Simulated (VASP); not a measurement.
Level of theory: LDA (Ceperley-Alder, Perdew-Zunger), VASP's LDA PAW potentials (set 64) (plane waves; VASP).

The input files of a VASP run:

### KPOINTS
```
Automatic mesh
0
G
 6 6 4
0 0 0
```

**POSCAR**
```
SnS2
1.0
  3.6386451266   0.0000000000   0.0000000000
 -1.8193225633   3.1511593074   0.0000000000
  0.0000000000   0.0000000000   5.7348326654
Sn S
1 2
Direct
  0.0000000000   0.0000000000   0.0000000000
  0.3333330000   0.6666670000   0.2544686220
  0.6666670000   0.3333330000   0.7455313780
```

### INCAR
```
SIGMA = 0.05   # width (eV)
ISMEAR = 0   # Gaussian
NELM = 100
LCHARG = .False.
LREAL = .False.   # projection in real space or not
EDIFF = 1E-6
NSW = 60
PREC = Accurate
ISIF = 3
EDIFFG = -0.02   # ionic stop
SYSTEM = SnS2
ALGO = Normal   # blocked Davidson
LMAXMIX = 4   # l cut-off of mixed one-centre charges
ENCUT = 400   # plane-wave cut-off (eV)
LWAVE = .False.
IBRION = 2   # conjugate gradients
LASPH = .True.
```

POTCAR, in this order: Sn_d S (LDA.64 set). Program: vasp_std.

The run wrote:

### OSZICAR
```
       N       E                     dE             d eps       ncg     rms          rms(c)
DAV:   1     0.176431609024E+03    0.17643E+03   -0.11102E+04   833   0.157E+03
DAV:   2     0.333900872592E+01   -0.17309E+03   -0.16969E+03   890   0.364E+02
DAV:   3    -0.150154927090E+02   -0.18355E+02   -0.17943E+02  1042   0.115E+02
DAV:   4    -0.155770852447E+02   -0.56159E+00   -0.56098E+00  1033   0.215E+01
DAV:   5    -0.155914713510E+02   -0.14386E-01   -0.14384E-01  1271   0.338E+00    0.886E+00
DAV:   6    -0.151160660111E+02    0.47541E+00   -0.11135E+00  1226   0.121E+01    0.624E+00
DAV:   7    -0.150699377046E+02    0.46128E-01   -0.27400E-01  1094   0.362E+00    0.176E+00
DAV:   8    -0.150651422067E+02    0.47955E-02   -0.25950E-02  1051   0.173E+00    0.598E-01
DAV:   9    -0.150647721018E+02    0.37010E-03   -0.19072E-03   978   0.356E-01    0.138E-01
DAV:  10    -0.150647648818E+02    0.72200E-05   -0.28791E-04  1146   0.140E-01    0.717E-02
DAV:  11    -0.150647652010E+02   -0.31924E-06   -0.27483E-05   957   0.354E-02    0.115E-02
DAV:  12    -0.150647648098E+02    0.39124E-06   -0.19088E-06   817   0.117E-02
   1 F= -.15064765E+02 E0= -.15064765E+02  d E =-.150648E+02
       N       E                     dE             d eps       ncg     rms          rms(c)
DAV:   1    -0.150655884554E+02   -0.82325E-03   -0.29180E-02   852   0.142E+00    0.124E-01
DAV:   2    -0.150652730149E+02    0.31544E-03   -0.21358E-03  1096   0.438E-01    0.680E-02
DAV:   3    -0.150651740330E+02    0.98982E-04   -0.23594E-04  1059   0.205E-01    0.353E-02
DAV:   4    -0.150651552623E+02    0.18771E-04   -0.31204E-05  1260   0.739E-02    0.139E-02
DAV:   5    -0.150651534574E+02    0.18050E-05   -0.38512E-06  1029   0.257E-02    0.461E-03
DAV:   6    -0.150651535318E+02   -0.74463E-07   -0.16533E-06   557   0.123E-02
   2 F= -.15065154E+02 E0= -.15065154E+02  d E =-.388722E-03
       N       E                     dE             d eps       ncg     rms          rms(c)
DAV:   1    -0.150653309887E+02   -0.17753E-03   -0.79792E-03   859   0.742E-01    0.649E-02
DAV:   2    -0.150652434091E+02    0.87580E-04   -0.57295E-04  1093   0.231E-01    0.357E-02
DAV:   3    -0.150652161935E+02    0.27216E-04   -0.65931E-05  1044   0.108E-01    0.182E-02
DAV:   4    -0.150652112092E+02    0.49843E-05   -0.84561E-06  1244   0.381E-02    0.728E-03
DAV:   5    -0.150652106724E+02    0.53682E-06   -0.65282E-07   488   0.135E-02
   3 F= -.15065211E+02 E0= -.15065211E+02  d E =-.445863E-03
       N       E                     dE             d eps       ncg     rms          rms(c)
DAV:   1    -0.150676876584E+02   -0.24764E-02   -0.62074E-02  1031   0.401E+00    0.280E-01
DAV:   2    -0.150658268518E+02    0.18608E-02   -0.35289E-03  1068   0.106E+00    0.132E-01
DAV:   3    -0.150653245055E+02    0.50235E-03   -0.16380E-03  1036   0.675E-01    0.324E-02
DAV:   4    -0.150653164850E+02    0.80205E-05   -0.74065E-05   886   0.927E-02    0.198E-02
DAV:   5    -0.150653095369E+02    0.69481E-05   -0.57067E-06  1256   0.278E-02    0.621E-03
DAV:   6    -0.150653089926E+02    0.54423E-06   -0.73105E-07   467   0.118E-02
   4 F= -.15065309E+02 E0= -.15065309E+02  d E =-.983202E-04
       N       E                     dE             d eps       ncg     rms          rms(c)
DAV:   1    -0.150653837265E+02   -0.74190E-04   -0.18052E-03  1031   0.688E-01    0.476E-02
DAV:   2    -0.150653301523E+02    0.53574E-04   -0.10199E-04  1058   0.181E-01    0.226E-02
DAV:   3    -0.150653155346E+02    0.14618E-04   -0.47553E-05  1036   0.115E-01    0.549E-03
DAV:   4    -0.150653152620E+02    0.27266E-06   -0.19149E-06   452   0.157E-02
   5 F= -.15065315E+02 E0= -.15065315E+02  d E =-.104590E-03
       N       E                     dE             d eps       ncg     rms          rms(c)
DAV:   1    -0.150657972775E+02   -0.48174E-03   -0.23943E-02   932   0.154E+00    0.119E-01
DAV:   2    -0.150655495281E+02    0.24775E-03   -0.15165E-03  1007   0.490E-01    0.629E-02
DAV:   3    -0.150654531586E+02    0.96369E-04   -0.19166E-04  1034   0.203E-01    0.286E-02
DAV:   4    -0.150654398020E+02    0.13357E-04   -0.34438E-05  1217   0.717E-02    0.105E-02
DAV:   5    -0.150654386895E+02    0.11125E-05   -0.33797E-06   728   0.202E-02    0.409E-03
DAV:   6    -0.150654386177E+02    0.71788E-07   -0.67108E-07   480   0.965E-03
   6 F= -.15065439E+02 E0= -.15065439E+02  d E =-.123356E-03
```

File OUTCAR:
```
------------------------ aborting loop because EDIFF is reached ----------------------------------------
  FORCE on cell =-STRESS in cart. coord.  units (eV):
  Direction    XX          YY          ZZ          XY          YZ          ZX
  --------------------------------------------------------------------------------------
  Total        0.0475072      0.0475072     -0.0259455      0.0000000      0.0000000      0.0000000
  in kB        1.1638264      1.1638265     -0.6356086      0.0000000      0.0000000      0.0000000
  external PRESSURE =       0.5640147 kB  Pullay stress =       0.0000000 kB
  volume of cell :       65.40
      direct lattice vectors                 reciprocal lattice vectors
     3.630085422 -0.000000000 -0.000000000     0.275475611  0.159045909 -0.000000000
    -1.815042711  3.143746385 -0.000000000     0.000000000  0.318091817 -0.000000000
    -0.000000000  0.000000000  5.730832849     0.000000000  0.000000000  0.174494707
  FREE ENERGIE OF THE ION-ELECTRON SYSTEM (eV)
  ---------------------------------------------------
  free  energy   TOTEN  =       -15.0654386177 eV

  energy  without entropy=      -15.0654386177  energy(sigma->0) =      -15.06543862

 reached required accuracy - stopping structural energy minimisation
```
(Selected blocks of OUTCAR.)

### CONTCAR
```
SnS2
   1.00000000000000
     3.6300854222510521   -0.0000000000000000   -0.0000000000000000
    -1.8150427111255261    3.1437463846273990   -0.0000000000000000
    -0.0000000000000000    0.0000000000000000    5.7308328490236766
  Sn              S
     1     2
Direct
     1.0000000000000000    0.0000000000000000    0.0000000000000000
     0.3333330000000032    0.6666669999999968    0.2558111232457034
     0.6666669999999968    0.3333330000000032    0.7441888767542966
```

OUTCAR:
```
 val. band max:        5.1224976424   @ k =   0.0000   0.0000   0.0000

 cond. band min:       6.3257315271   @ k =   0.5000   0.0000   0.2500


 Fermi energy:         5.3754992829

 k-point     1 :       0.0000    0.0000    0.0000
  band No.  band energies     occupation
      1     -15.9135      2.00000
      2     -15.9135      2.00000
      3     -15.8633      2.00000
      4     -15.8338      2.00000
      5     -15.8338      2.00000
      6      -8.9755      2.00000
      7      -6.7331      2.00000
      8      -0.9040      2.00000
      9       4.3251      2.00000
     10       4.3252      2.00000
     11       4.5915      2.00000
     12       4.5915      2.00000
     13       5.1225      2.00000
     14       6.7956      0.00000
     15       8.4440      0.00000
     16      10.3283      0.00000
     17      10.3283      0.00000

 k-point     2 :       0.1667    0.0000    0.0000
  band No.  band energies     occupation
      1     -15.9326      2.00000
      2     -15.8977      2.00000
      3     -15.8521      2.00000
      4     -15.8421      2.00000
      5     -15.8313      2.00000
      6      -8.6552      2.00000
      7      -6.5189      2.00000
      8      -0.8126      2.00000
      9       2.3363      2.00000
     10       3.5074      2.00000
     11       3.5181      2.00000
     12       4.8764      2.00000
     13       5.0569      2.00000
     14       7.8372      0.00000
     15       9.2984      0.00000
     16      10.3515      0.00000
     17      10.7927      0.00000

 k-point     3 :       0.3333   -0.0000    0.0000
  band No.  band energies     occupation
      1     -15.9768      2.00000
      2     -15.8798      2.00000
      3     -15.8673      2.00000
      4     -15.8153      2.00000
      5     -15.8122      2.00000
      6      -7.7730      2.00000
      7      -6.1462      2.00000
      8      -1.3095      2.00000
      9       0.8863      2.00000
     10       2.1010      2.00000
     11       2.6534      2.00000
...
```

Unless said otherwise, spin-orbit coupling is left out, though it shifts the bands of the heavy elements here.

The structure comes from a computed database's SnS2 entry (P-3m1); how it stands against other phases isn't given here. This run relaxes it. Symmetry was kept, so distortions that lower it aren't found. The start is the result of an earlier pass.
